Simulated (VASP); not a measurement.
# Rh in VASP: electric field gradients with r2SCAN

Aim: the electric field gradients of Rh with r2SCAN.

Everything below comes from runs of VASP 6.6.1. Logs are shortened: lines on timing, memory, paths and dates and some standing lists are left out, and cuts for length are marked.

## 1. The cell of the first run

The cell holds a slab with vacuum, 5 atoms: a = 2.687 Å, b = 2.687 Å, c = 22.791 Å, α = 90.00°, β = 90.00°, γ = 60.00°.

## 2. Electric field gradients, r2SCAN

The input, POSCAR:

```
Rh
1.0
    2.6869753765      0.0000000000      0.0000000000
    1.3434876882      2.3269889354      0.0000000000
    0.0000000000      0.0000000000     22.7913263541
Rh
5
Direct
    0.0000000000      0.0000000000      0.6905805468
    0.6666666667      0.6666666667      0.5962605760
    0.3333333333      0.3333333333      0.5000000000
    0.0000000000      0.0000000000      0.4037394240
    0.6666666667      0.6666666667      0.3094194532
```

The input, INCAR.step1:

```
SYSTEM = Rh
  PREC = Accurate
  ENCUT = 520
  ISMEAR = -1
  SIGMA = 0.05
  LREAL = .FALSE.
  LASPH = .TRUE.
  NELM = 60
  NBANDS = 46
  GGA = PE
  ALGO = Normal
  EDIFF = 1E-4
  LWAVE = .TRUE.
  LCHARG = .FALSE.
```

The input, INCAR.step2:

```
SYSTEM = Rh
  PREC = Accurate
  ENCUT = 520
  EDIFF = 1E-8
  ISMEAR = -1
  SIGMA = 0.05
  LREAL = .FALSE.
  LASPH = .TRUE.
  NELM = 60
  ALGO = Normal
  ISIF = 2
  LWAVE = .FALSE.
  LCHARG = .FALSE.
  METAGGA = R2SCAN
  LMIXTAU = .TRUE.
  LEFG = .TRUE.
  NBANDS = 46
  ISTART = 1
```

The input, KPOINTS:

```
Automatic mesh
0
G
  18 18 1
  0 0 0
```

Potentials or basis: VASP PAW PBE potentials, release 64 (Rh_pv).

Run with:

```sh
$ cat potpaw_PBE.64/Rh_pv/POTCAR > POTCAR
$ cp INCAR.step1 INCAR
$ mpirun -np 1 vasp_std > vasp.out
$ cp INCAR.step2 INCAR
$ mpirun -np 1 vasp_std > vasp.out
```

OUTCAR:

```text
SYSTEM = Rh
   PREC = Accurate
   ENCUT = 520
   EDIFF = 1E-8
   ISMEAR = -1
   LREAL = .FALSE.
   LASPH = .TRUE.
   NELM = 60
   ISIF = 2
   METAGGA = R2SCAN
   ISTART = 1

 ion  position               nearest neighbor table
   1  0.000  0.000  0.691-   2 2.65   2 2.65   2 2.65
   2  0.667  0.667  0.596-   1 2.65   1 2.65   1 2.65   3 2.69   3 2.69   3 2.69
   3  0.333  0.333  0.500-   4 2.69   2 2.69   2 2.69   4 2.69   4 2.69   2 2.69
   4  0.000  0.000  0.404-   5 2.65   5 2.65   5 2.65   3 2.69   3 2.69   3 2.69
   5  0.667  0.667  0.309-   4 2.65   4 2.65   4 2.65

  LATTYP: Found a hexagonal cell.
 ALAT       =     2.6869753765
 C/A-ratio  =     8.4821493169

  Lattice vectors:

 A1 = (  -1.3434876882,  -2.3269889354,   0.0000000000)
 A2 = (   2.6869753765,   0.0000000000,   0.0000000000)
 A3 = (   0.0000000000,   0.0000000000,  22.7913263541)

Analysis of symmetry for initial positions (statically):
=====================================================================
 Subroutine PRICEL returns:
 Original cell was already a primitive cell.

 Routine SETGRP: Setting up the symmetry group for a
 hexagonal supercell.

 Subroutine GETGRP returns: Found 12 space group operations
 (whereof  6 operations were pure point group operations)
 out of a pool of 24 trial point group operations.

The static configuration has the point symmetry C_3v.
 The point group associated with its full space group is D_3d.

Analysis of symmetry for dynamics (positions and initial velocities):
=====================================================================
 Subroutine PRICEL returns:
 Original cell was already a primitive cell.

 Routine SETGRP: Setting up the symmetry group for a
 hexagonal supercell.

 Subroutine GETGRP returns: Found 12 space group operations
 (whereof  6 operations were pure point group operations)
 out of a pool of 24 trial point group operations.

The dynamic configuration has the point symmetry C_3v.
 The point group associated with its full space group is D_3d.

 Subroutine INISYM returns: Found 12 space group operations
 (whereof  6 operations are pure point group operations),
 and found     1 'primitive' translations

----------------------------------------------------------------------------------------

                                     Primitive cell

  volume of cell :     142.5042

  direct lattice vectors                    reciprocal lattice vectors
     2.686975376  0.000000000  0.000000000     0.372165673 -0.214869952  0.000000000
     1.343487688  2.326988935  0.000000000     0.000000000  0.429739903  0.000000000
     0.000000000  0.000000000 22.791326354     0.000000000  0.000000000  0.043876341

  length of vectors
     2.686975376  2.686975376 22.791326354     0.429739903  0.429739903  0.043876341

  position of ions in fractional coordinates (direct lattice)
     0.000000000  0.000000000  0.690580547
     0.666666667  0.666666667  0.596260576
     0.333333333  0.333333333  0.500000000
     0.000000000  0.000000000  0.403739424
     0.666666667  0.666666667  0.309419453

  ion indices of the primitive-cell ions
   primitive index   ion index
                 1           1
                 2           2
                 3           3
                 4           4
                 5           5

----------------------------------------------------------------------------------------

 KPOINTS: Automatic mesh

Automatic generation of k-mesh.
 Grid dimensions read from file:
 generate k-points for:   18   18    1

 Generating k-lattice:

  Cartesian coordinates                     Fractional coordinates (reciprocal lattice)
     0.020675871 -0.011937220  0.000000000     0.055555556  0.000000000  0.000000000
     0.000000000  0.023874439  0.000000000     0.000000000  0.055555556  0.000000000
     0.000000000  0.000000000  0.043876341     0.000000000  0.000000000  1.000000000

  Length of vectors
     0.023874439  0.023874439  0.043876341

  Shift w.r.t. Gamma in fractional coordinates (k-lattice)
     0.000000000  0.000000000  0.000000000

 Subroutine IBZKPT returns following result:
 ===========================================

 Found     37 irreducible k-points:

 Following reciprocal coordinates:
            Coordinates               Weight
  0.000000  0.000000  0.000000      1.000000
  0.055556 -0.000000  0.000000      6.000000
  0.111111 -0.000000  0.000000      6.000000
  0.166667  0.000000  0.000000      6.000000
  0.222222  0.000000  0.000000      6.000000
  0.277778  0.000000  0.000000      6.000000
[... 16 lines left out ...]
  0.444444  0.111111  0.000000     12.000000
  0.500000  0.111111  0.000000     12.000000
 [... further k-points ...]
   k-points           NKPTS =     37   k-points in BZ     NKDIM =     37   number of bands    NBANDS=     46
   number of dos      NEDOS =    301   number of ions     NIONS =      5
   total plane-waves  NPLWV =  72000
   dimension x,y,z NGX =    20 NGY =   20 NGZ =  180
   dimension x,y,z NGXF=    40 NGYF=   40 NGZF=  360
   ions per type =               5
   NGX,Y,Z   is equivalent  to a cutoff of  12.37, 12.37, 13.13 a.u.
   NGXF,Y,Z  is equivalent  to a cutoff of  24.75, 24.75, 26.26 a.u.
 SYSTEM =  Rh
   PREC   = accura    normal or accurate (medium, high low for compatibility)
   ISTART =      1    job   : 0-new  1-cont  2-samecut
   ICHARG =      0    charge: 1-file 2-atom 10-const
   ISPIN  =      1    spin polarized calculation?
   LNONCOLLINEAR =      F non collinear calculations
   LSORBIT =      F    spin-orbit coupling
   LASPH  =      T    aspherical Exc in radial PAW
   ENCUT  =  520.0 eV  38.22 Ry    6.18 a.u.   5.00  5.00 42.38*2*pi/ulx,y,z
   NELM   =     60;   NELMIN=  2; NELMDL=  0     # of ELM steps
   EDIFF  = 0.1E-07   stopping-criterion for ELM
   LREAL  =      F    real-space projection
   EDIFFG = 0.1E-06   stopping-criterion for IOM
   NSW    =      0    number of steps for IOM
   IBRION =     -1    ionic relax: 0-MD 1-quasi-New 2-CG
   NFREE  =      0    steps in history (QN), initial steepest desc. (CG)
   ISIF   =      2    stress and relaxation
   ISYM   =      2    0-nonsym 1-usesym 2-fastsym
   POTIM  = 0.5000    time-step for ionic-motion
   TEBEG  =    0.0;   TEEND  =   0.0 temperature during run
   PSTRESS=    0.0 pullay stress
   NELECT =      75.0000    total number of electrons
   NUPDOWN=      -1.0000    fix difference up-down
   EMIN   =  10.00;   EMAX   =-10.00  energy-range for DOS
   EFERMI =   0.00;   METHOD = LEGACY
   ISMEAR =    -1;   SIGMA  =   0.05  broadening in eV -4-tet -1-fermi 0-gaus
   EFERMI_NEDOS =   21; number of points for ismear=-14 and -15
   IALGO  =     38    algorithm
   IMIX   =      4    mixing-type and parameters
     AMIX     =   0.40;   BMIX     =  1.00
     AMIX_MAG =   1.60;   BMIX_MAG =  1.00
  volume/ion in A,a.u.               =      28.50       192.33
  Fermi-wavevector in a.u.,A,eV,Ry     =   1.321760  2.497765 23.770064  1.747050
  Thomas-Fermi vector in A             =   2.451491
   LORBIT       =      0    0 simple, 1 ext, 2 COOP (PROOUT), +10 PAW based schemes
   METAGGA = R2SCAN    functional components
   LHFCALC =     F    Hartree Fock is set to
   AEXX    =    0.0000 exact exchange contribution
   IVDW    =     0    specifies the selected vdW correction
   LEPSILON=     F    determine dielectric tensor
   LRPA    =     F    only Hartree local field effects (RPA)
 non-spin polarized calculation
  energy-cutoff  :      520.00
  volume of cell :      142.50
 maximum number of plane-waves:      3897
   NGX =  9   NGY =  9   NGZ = 85

 number of electron      75.0000004 magnetization

 Free energy of the ion-electron system (eV)
  ---------------------------------------------------
  ext. energy  EPLUGINS =         0.00000000
  ---------------------------------------------------
  free energy    TOTEN  =      -118.97881301 eV

  energy without entropy =     -118.91970670  energy(sigma->0) =     -118.94925986

 E-fermi :   3.0004     XC(G=0):  -8.0456

 val. band max:        2.9982998650   @ k =  -0.3889   0.2222   0.0000
 cond. band min:       3.0049778237   @ k =   0.5000   0.1667   0.0000
 fundamental gap:      0.0066779587
 Fermi energy:         3.0004400751

 k-point     1 :       0.0000    0.0000    0.0000
  band No.  band energies     occupation
      1     -45.5481      2.00000
      2     -45.3325      2.00000
      3     -45.0161      2.00000
      4     -44.9342      2.00000
      5     -44.9342      2.00000
      6     -44.9176      2.00000
[... 38 lines left out ...]
     45       3.5246      0.00006
     46       4.1902      0.00000

 k-point     2 :       0.0556   -0.0000    0.0000
  band No.  band energies     occupation
      1     -45.5417      2.00000
      2     -45.3303      2.00000
      3     -45.0249      2.00000
      4     -44.9526      2.00000
      5     -44.9395      2.00000
      6     -44.9281      2.00000
[... 38 lines left out ...]
     45       4.1237      0.00000
     46       4.9116      0.00000

 k-point     3 :       0.1111   -0.0000    0.0000
  band No.  band energies     occupation
      1     -45.5235      2.00000
      2     -45.3248      2.00000
      3     -45.0600      2.00000
      4     -45.0041      2.00000
      5     -44.9546      2.00000
      6     -44.9498      2.00000
[... 1018 lines left out ...]
     45       9.4594      0.00000
     46      11.3742      0.00000

 k-point    24 :       0.5000    0.1111    0.0000
  band No.  band energies     occupation
      1     -45.5585      2.00000
      2     -45.4994      2.00000
      3     -45.4848      2.00000
      4     -45.2688      2.00000
      5     -45.1998      2.00000
      6     -45.1371      2.00000
[... 38 lines left out ...]
     45       9.4066      0.00000
     46      11.5998      0.00000

 [... further k-points ...]

------------------------ aborting loop because EDIFF is reached ----------------------------------------

  FORCE on cell =-STRESS in cart. coord.  units (eV):
  Direction    XX          YY          ZZ          XY          YZ          ZX
  --------------------------------------------------------------------------------------
  -------------------------------------------------------------------------------------
  Total       -2.0094393     -2.0094393      0.3366883      0.0000000      0.0000000      0.0000000
  in kB      -22.5921660    -22.5921660      3.7853927      0.0000000      0.0000000      0.0000000
  external PRESSURE =     -13.7996465 kB  Pullay stress =       0.0000000 kB

 VOLUME and BASIS-vectors are now :
 -----------------------------------------------------------------------------
  energy-cutoff  :      520.00
  volume of cell :      142.50
      direct lattice vectors                 reciprocal lattice vectors
     2.686975376  0.000000000  0.000000000     0.372165673 -0.214869952  0.000000000
     1.343487688  2.326988935  0.000000000     0.000000000  0.429739903  0.000000000
     0.000000000  0.000000000 22.791326354     0.000000000  0.000000000  0.043876341

 POSITION                                       TOTAL-FORCE (eV/Angst)
 -----------------------------------------------------------------------------------
      0.00000      0.00000     15.73925        -0.000000     -0.000000      0.061960
      2.68698      1.55133     13.58957         0.000000      0.000000     -0.035055
      1.34349      0.77566     11.39566         0.000000     -0.000000     -0.000000
      0.00000      0.00000      9.20176        -0.000000     -0.000000      0.035055
      2.68698      1.55133      7.05208         0.000000      0.000000     -0.061960
 -----------------------------------------------------------------------------------
    total drift:                               -0.000001     -0.000001      0.000129

  FREE ENERGIE OF THE ION-ELECTRON SYSTEM (eV)
  ---------------------------------------------------
  free  energy   TOTEN  =      -118.9788130112 eV

  energy  without entropy=     -118.9197067013  energy(sigma->0) =     -118.94925986

 Electric field gradients (V/A^2)
---------------------------------------------------------------------
 ion       V_xx      V_yy      V_zz      V_xy      V_xz      V_yz
---------------------------------------------------------------------
   1     -27.728   -27.729    55.458     0.001    -0.000    -0.000
   2       2.730     2.730    -5.460    -0.001     0.000     0.000
   3       0.705     0.706    -1.412    -0.001     0.000     0.000
   4       2.730     2.729    -5.459     0.001    -0.000    -0.000
   5     -27.728   -27.728    55.456    -0.001    -0.000    -0.000
---------------------------------------------------------------------

 Electric field gradients after diagonalization (V/A^2)
 (convention: |V_zz| > |V_xx| > |V_yy|)
----------------------------------------------------------------------
 ion       V_xx      V_yy      V_zz     asymmetry (V_yy - V_xx)/ V_zz
----------------------------------------------------------------------
   1     -27.730   -27.728    55.458       0.000
   2       2.731     2.730    -5.460       0.000
   3       0.706     0.705    -1.412       0.001
   4       2.731     2.728    -5.459       0.000
   5     -27.729   -27.728    55.456       0.000
----------------------------------------------------------------------

           NMR quadrupolar parameters

 Cq : quadrupolar parameter    Cq=e*Q*V_zz/h
 eta: asymmetry parameters     (V_yy - V_xx)/ V_zz
 Q  : nuclear electric quadrupole moment in mb (millibarn)
----------------------------------------------------------------------
 ion       Cq(MHz)       eta       Q (mb)
----------------------------------------------------------------------
   1       0.134       0.000       1.000
   2      -0.013       0.000       1.000
   3      -0.003       0.001       1.000
   4      -0.013       0.000       1.000
   5       0.134       0.000       1.000
----------------------------------------------------------------------
```

Run time: 11 min. Hardware: 1 thread of Intel Xeon 6975P-C (Granite Rapids), shared host; peak memory 0.38 GiB.

Results:

```
Free energy   : -118.9788 eV
Largest force : 0.062 eV/Å
```

Forces in eV/Å, atoms in the order of the input:
```
Rh   0.000  0.000  0.062
Rh   0.000  0.000 -0.035
Rh   0.000  0.000  0.000
Rh   0.000  0.000  0.035
Rh   0.000  0.000 -0.062
```

Electric field gradients, principal values (V/Å²):
| atom | least | middle | greatest (by size) |
| --- | --- | --- | --- |
| 1 Rh | -27.728 | -27.730 | 55.458 |
| 2 Rh | 2.730 | 2.731 | -5.460 |
| 3 Rh | 0.705 | 0.706 | -1.412 |
| 4 Rh | 2.728 | 2.731 | -5.459 |
| 5 Rh | -27.728 | -27.729 | 55.456 |

Caveat: without QUAD_EFG the Cq values of the log hold for a quadrupole moment of 1 mb, not for the nuclei; the PAW data sets were made with another functional, which shifts forces and pressure a little.
